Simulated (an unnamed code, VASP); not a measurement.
# TaSe2 (2H-TaSe2 bilayer, 3R (AB)) in two plane-wave programs

Wanted: the spread between two codes on one cell, functional and k mesh. Of the first pair: The structure shown is the start of the unnamed-code relaxation below; VASP solves that cell, so the two are compared at the walk's first step.

Main program and level: unnamed code; plane waves, with VASP 6.6.1 beside it; PBE with D4.

## (1) The starting structure

The cell holds 6 atoms: 4 Se and 2 Ta. Its edges and angles: a = 3.470 Å, b = 3.470 Å, c = 52.235 Å, α = 90.0°, β = 90.0°, γ = 120.0°. Vacuum lies along c.

## (2) the unnamed code: relaxation, PBE with D4

The unnamed code runs on its default PAW (the set named soft_2) files.

The two programs are compared at the cell with which this relaxation starts, whose forces are those of its first step.

Contents of input.yaml:

```yaml
crystal:
  lattice:
    - [3.47, 0.0, 0.0]
    - [-1.735, 3.0051081511, 0.0]
    - [0.0, 0.0, 52.2353743538]
  atoms:
    - { symbol: Se, position: [0.3333333333, 0.6666666667, 0.3981975865] }
    - { symbol: Ta, position: [0.0, 0.0, 0.4342621043], spin: 1.0 }
    - { symbol: Se, position: [0.3333333333, 0.6666666667, 0.4703266221] }
    - { symbol: Se, position: [0.6666666667, 0.3333333333, 0.5296733779] }
    - { symbol: Ta, position: [0.3333333333, 0.6666666667, 0.5657378957], spin: -1.0 }
    - { symbol: Se, position: [0.6666666667, 0.3333333333, 0.6018024135] }
  periodic: [true, true, false]
magnetization:
  spin_polarized: true
kpoints:
  mp_grid: { grid: [12, 12, 1] }
hamiltonian:
  xc: pbe
  dispersion: d4
scf:
  occupations: { method: fermi_dirac, width: 0.05 }
  convergence: { dr2_threshold: 1.0e-09 }
relax:
  f_tol: 0.004
  max_steps: 90
  cell: {}
output:
  write_potential: true
  write_density: true
  volumetric_format: npy
```

Command:

```console
dft run input.yaml --threads 4 --pin off --max-ram 12288MiB --backend cpu --events-out ev --progress --plain --runs-dir out
```

Numbers of over 12 decimals in the logs are rounded to 6 here.

Output:

```text
Warning: relax.cell: scf.convergence.dr2_threshold = 1e-9 eV is looser than the 1.40905046054e-10 eV advised for a relaxation that steers and ends on the stress (1e-10 eV for each atom of the cell: 6, times the square of relax.cell.stress_2d_tol = 0.05 N/m over 20.6 Å (the atoms' height at the walk's start and 5 Å past either face), 2.423e-2 GPa, over a crystal's default 0.05). What an SCF threshold leaves in a stress goes as its square root, and in the free energy as the threshold itself, and one threshold admits the most on a small cell: [figures from the program's tests cut] Set scf.convergence.dr2_threshold to 1.40905046054e-10 eV or tighter. [rest of the remark cut]
Engine: dft, x86_64-unknown-linux-gnu
Pseudopotentials: kind: paw
Pseudopotential: Se, paw, valence charge 16, recommended cutoff 420 eV (normal), Se.paw
Pseudopotential: Ta, paw, valence charge 13, recommended cutoff 420 eV (normal), Ta.paw
Functional definition: PBE
  parameter kappa = 0.804
  parameter beta = 0.066725
  exchange = pbe_x(kappa = kappa, mu = beta*pi^2/3)
  correlation = pbe_c(beta = beta)
Crystal: 6 atoms, lattice volume = 544.696 Å³
Basis set: ecut = 420 eV, 10609 PW (Γ), exchange–correlation on 48×48×720 points (8 copies of the dense FFT grid, shifted against one another)
Bands: 56, of which v1, the nominal top of the filled ones, is band 45 counted from 1 (44 counted from 0)
Symmetry: 6 space group operations
Space group: P3m1 (ITA 156), of the structure as read, at distance tolerance 8.2e-5 Å
Magnetic group: BNS 156.49 (UNI 1279), of the structure as read, at distance tolerance 8.2e-5 Å
k-points: 19 of 144 (time reversal used)
Non-local potential: Se, projectors of the file, l = 0: 2, l = 1: 2, l = 2: 3, l = 3: 1
Non-local potential: Ta, projectors of the file, l = 0: 3, l = 1: 2, l = 2: 2, l = 3: 1
PAW form: soft (Blöchl's): semilocal exchange-correlation on the pseudo side does not see the compensation charge
PAW one-centre angular grid: Se, 590 points (default); XC on 64 Gauss nodes
PAW one-centre angular grid: Ta, 590 points (default); XC on 64 Gauss nodes
Initial density: superposition of atomic densities (neutral atoms: chi_scale 0, normalization atom)
Starting moments: Σ|m| = 2 μB on 2 of 6 sites
Starting magnetic order: compensated ferrimagnet; no operation exchanges its spin sublattices
Initial wavefunctions: pseudopotential atomic-orbital guess
Functional: x = pbe(κ = 0.804, μ = 0.219515), c = pbe(β = 0.066725)
iter 1 solved again at ethr=2.86e-3 eV; its pass at ethr=3.10e-3 eV (dr2=2.57e0 eV) is discarded
SCF iter   1: F=—  HF=-41747.055357 eV  |F-HF|=—  |Δ(HF+E_count)|=         —  Δρ=9.43e-3 (↑9.43e-3 ↓9.43e-3)  dr2=2.56e0  dr2_m=4.97e-2  M=-0.001 μB ∫|m|=1.636 μB  β_m=0.30  ethr=2.86e-3  ⟨swp⟩=1.9  Hψ=13325  notcnv=0
Mixer restart at iter 1: flushing history
preconditioner: auto → LDOS  [metal: Δε(μ)=0.102 eV  Ē_g=8.305 eV  σ=0.050 eV  W_gap=0.46  n_scr=32 (ndim 8)  ℏωp=9.3 eV  f_vac=0.724  D(μ)=2.55/eV (n_scr^D=14)]
spin=Collinear: LDOS preconditioning applied to the charge; magnetization (m = ρ↑ − ρ↓) channel mixes plain (no charge-response kernel on spin).
SCF iter   2: F=—  HF=-41746.556372 eV  |F-HF|=—  |Δ(HF+E_count)|=   4.99e-1  Δρ=6.27e-3 (↑6.27e-3 ↓6.27e-3)  dr2=9.54e-1  dr2_m=2.59e-2  M=-0.002 μB ∫|m|=1.595 μB  β_m=0.51  ethr=2.85e-3  ⟨swp⟩=3.0  Hψ=3160  notcnv=0
SCF iter   3: F=—  HF=-41746.375968 eV  |F-HF|=—  |Δ(HF+E_count)|=   1.80e-1  Δρ=1.77e-3 (↑1.77e-3 ↓1.77e-3)  dr2=3.10e-2  dr2_m=3.25e-3  M=-0.005 μB ∫|m|=1.485 μB  β_m=0.60  ethr=1.06e-3  ⟨swp⟩=3.9  Hψ=4197  notcnv=0  defer=54
SCF iter   4: F=—  HF=-41746.396156 eV  |F-HF|=—  |Δ(HF+E_count)|=         —  Δρ=8.57e-4 (↑8.57e-4 ↓8.50e-4)  dr2=1.79e-3  dr2_m=3.03e-3  M=-0.007 μB ∫|m|=1.330 μB  β_m=0.60  ethr=3.45e-5  ⟨swp⟩=3.0  Hψ=4000  notcnv=0  defer=64
SCF iter   5: F=—  HF=-41746.397884 eV  |F-HF|=—  |Δ(HF+E_count)|=   1.73e-3  Δρ=4.41e-4 (↑4.40e-4 ↓4.41e-4)  dr2=1.86e-4  dr2_m=8.86e-4  M=-0.009 μB ∫|m|=1.297 μB  β_m=0.80  ethr=1.99e-6  ⟨swp⟩=3.1  Hψ=3896  notcnv=0  defer=64
SCF iter   6: F=—  HF=-41746.398861 eV  |F-HF|=—  |Δ(HF+E_count)|=   9.77e-4  Δρ=1.67e-4 (↑1.67e-4 ↓1.67e-4)  dr2=1.77e-5  dr2_m=1.34e-4  M=-0.011 μB ∫|m|=1.241 μB  β_m=0.80  ethr=2.07e-7  ⟨swp⟩=3.4  Hψ=4719  notcnv=0  defer=64
[...]
the starting moments were not kept: the SCF closed with an absolute magnetisation of 4.9e-5 μB, where they sum to 2 μB in size (2 sites). That is at most 0.1 of that sum. Measured as dr2_m measures the in/out step, that magnetisation stands 1.5e-10 eV from none, at or under the dr2_threshold of 1.0e-9 eV: it is no larger than a step whose dr2_m would equal this threshold.
SCF 8 converged in 4 iterations: F = -41747.608180 eV  dr2 = 5.39e-11
relax step   8: F+E_penalty+E_count = -41747.60818045 eV  Δ(F+E_penalty+E_count) = +3.615e-4 eV  max|allowed force component| = 5.251e-4 eV/Å  Δτ_max = 0.0000 Å  P = -0.001 N/m  Ω = 534.913 Å³  fix = [c, alpha, beta]  reactions: c -0.000 N/m  stress off target by 1.09e-3 N/m on what of the cell is left free  SCF on the basis re-selected at this cell (its energy is not comparable with the rows above)  (4 SCF iters)
basis re-selected at this cell: Δ(F+E_penalty+E_count) = +3.615e-4 eV, ΔP = +0.002 N/m vs the last step (what re-selecting the basis moved, of the pressure what is left beyond the Pulay correction that the steps carried, after the strain that the cell walked since its last selection, with what the two solves' SCF thresholds leave and, on support functions, any second-order correction that the steps lacked; it is no m [...]
WARN: The output density's exchange-correlation potential varies sharply where the density is thin. Do not read a vacuum level from v_tot or v_xc, or from such a field of the output density. On a cell that repeats whose density bears no net charge and no dipole along the vacuum's axis use v_es (v_loc + v_h of the components); under efield.dipole_correction with no amplitude use v_es + v_field, which holds any externa [...]
SCF converged after 4 iterations
Magnetization: -0.0000 μB (45.0000 up, 45.0000 down)
Absolute magnetization: 0.0000 μB (∫|ρ↑−ρ↓|, with the PAW one-centre terms)
Spin contamination: 0.0000 ħ² per cell (⟨S²⟩ above its minimum at these occupations)
Per-site moments (μB) at R_I (Å): [(-3.378856550448902e-7, 1.074087), (-1.1767469464304372e-5, 1.071380), (-3.7516966406844073e-7, 1.071380), (2.5987761118311167e-7, 1.071627), (1.173368265841414e-5, 1.071627), (3.525702574638133e-7, 1.073307)]
Free energy (F): -41747.608180 eV
Harris-Foulkes:  -41747.608180 eV  (|F-HF|=1.62e-9)
Internal energy: -41747.569580 eV  (E = F + TS)
E sigma→0 (E₀):  -41747.588880 eV
Entropy (-TS):   -0.038600 eV (-6.433 meV/atom)
Fermi energy:    -5.390741 eV
--- Per-component energies (eV) ---
  E_band       = -3230.643100
  E_kinetic    = 1207.877185
  E_local      = -655507.539890  (includes V_loc(G=0)·N_el)
  E_nonlocal   = -2354.745990
  E_hartree    = 326788.201706
  E_xc         = -855.383605
  E_vxc        = -802.965190  (∫ρ·V_xc dr)
  E_paw        = -24438.009587  (= ΣΔE_a)
  E_vpaw       = 650.329103  (= ΣTr[D̂ρ^β])
  E_aug_tail   = -0.001977  (compensation charges beyond the density's cutoff)
  E_ewald      = 313413.943689
  E_disp       = -1.911111  (pairwise vdW)
  E_smearing   = -0.038600  (= −TS)
  E_closure    = -0.000000  (closes the sum)
  Σ components = -41747.608180   (vs F -41747.608180, Δ=0.00e0)
--- Forces (eV/Å), atoms counted from 1 ---
  atom   1  Se     0.00000000     0.00000000     0.00013244
  atom   2  Ta    -0.00000000     0.00000000     0.00052510
  atom   3  Se     0.00000000     0.00000000     0.00010499
  atom   4  Se     0.00000000     0.00000000    -0.00011186
  atom   5  Ta    -0.00000000     0.00000000    -0.00031216
  atom   6  Se     0.00000000     0.00000000    -0.00033846
  max |Σ_I F_I| component: 5.52e-8 eV/Å
--- 2D stress c σ (N/m, compression-positive) ---
       -0.001087       0.000000      -0.000000
        0.000000      -0.001087      -0.000000
       -0.000000      -0.000000      -0.000000
  P = ½ c Tr σ = -0.0011 N/m
--- Band table (eV; the first three rows and the last of 38) ---
  k-point 0 ↑: bands = [... 41 lower, -6.2459, -6.2076, -6.2076, -4.8872, -4.2954, -2.2273, -2.2273, -2.1288, ... 7 higher]
  k-point 1 ↑: bands = [... 41 lower, -6.3688, -6.2874, -6.0692, -4.9206, -4.4772, -2.3885, -2.3259, -2.2862, ... 7 higher]
  k-point 2 ↑: bands = [... 41 lower, -6.7488, -6.5520, -6.1528, -5.1061, -4.9510, -2.8080, -2.5293, -2.4347, ... 7 higher]
  k-point 18 ↓: bands = [... 41 lower, -8.1418, -7.1936, -7.1173, -4.7161, -4.7035, -3.1799, -3.1746, -1.8103, ... 7 higher]
  the weakly bound empty levels are not read free of the cell's end (no_gap_told)
--- Relaxed structure (7 steps of the walk, 6 accepted, 1 SCFs on fresh bases) ---
  F+E_penalty+E_count = -41747.60818045 eV   max|allowed force component| = 5.251e-4 eV/Å   (the final SCF, on the basis selected at the relaxed cell)
  cell:  # Å, volume = 534.9135 Å³
    - [3.438698, 0, 0]
    - [-1.719349, 2.978000204123, 0]
    - [0, 0, 52.2353743538]
  atoms:
    - { symbol: Se, position: [0.333333, 0.666667, 0.406804] }
    - { symbol: Ta, position: [-1.31602590637478e-17, -3.392348130790114e-17, 0.439058] }
    - { symbol: Se, position: [0.333333, 0.666667, 0.471117] }
    - { symbol: Se, position: [0.666667, 0.333333, 0.528890] }
    - { symbol: Ta, position: [0.333333, 0.666667, 0.560967] }
    - { symbol: Se, position: [0.666667, 0.333333, 0.593164] }
```

The job ended after 3.3 min (4 threads of Intel Xeon Platinum 8488C (Sapphire Rapids), shared host; peak memory 1.7 GiB).

The column dr2 measures how far the density is from self-consistency, as an energy; F and HF (Harris–Foulkes) agree once it is small.

(Continued in part 2 of 2.)

[Lines on the potential files, build, host, timing and source positions are cut from VASP's logs without a mark.]

[Logs are printed without paths, hosts, clocks, repeated set-up lines and the standing remarks that a program may print on its own settings, such as how far it seeks lower states.]

[Hosts, paths, dates, database ids (printed as entryN), source tags and the programs' standing remarks are cut or masked in the printed files.]

[VASP runs that did not converge can be left out without a line of their own.]
